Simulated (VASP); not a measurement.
Consider the following.

```
CELL_PARAMETERS angstrom
     -2.65600     2.65600     2.65600
      2.65600    -2.65600     2.65600
      2.65600     2.65600    -2.65600
ATOMIC_POSITIONS crystal
  Ge 0.00000 0.00000 0.00000
  F  0.00000 0.63058 0.00000
  F  0.36942 0.36942 0.36942
  F  0.63058 0.00000 0.00000
  F  0.00000 0.00000 0.63058
```

These are PBE GGA, VASP's PBE PAW potentials (set 64) (plane waves; VASP 6.6.1) values and carry that method's errors. Numerical set-up: EDIFF = 1E-5, 520 eV cut-off, 5×5×5 Γ-centred mesh, Gaussian smearing of 0.050 eV, potentials Ge_d F.

Give the stress tensor in GPa (positive for a compressed cell).

```
4.31  0.00  0.00
0.00  4.31  0.00
0.00  0.00  4.31
```
The pressure is its mean diagonal, 4.31 GPa.

The structure comes from a computed database's GeF4 entry (I-43m); how it stands against other phases isn't given here. The cell was not relaxed at this level. The run is one of a series of settings (EDIFF = 1E-5 against the base run), some of them coarse on purpose.
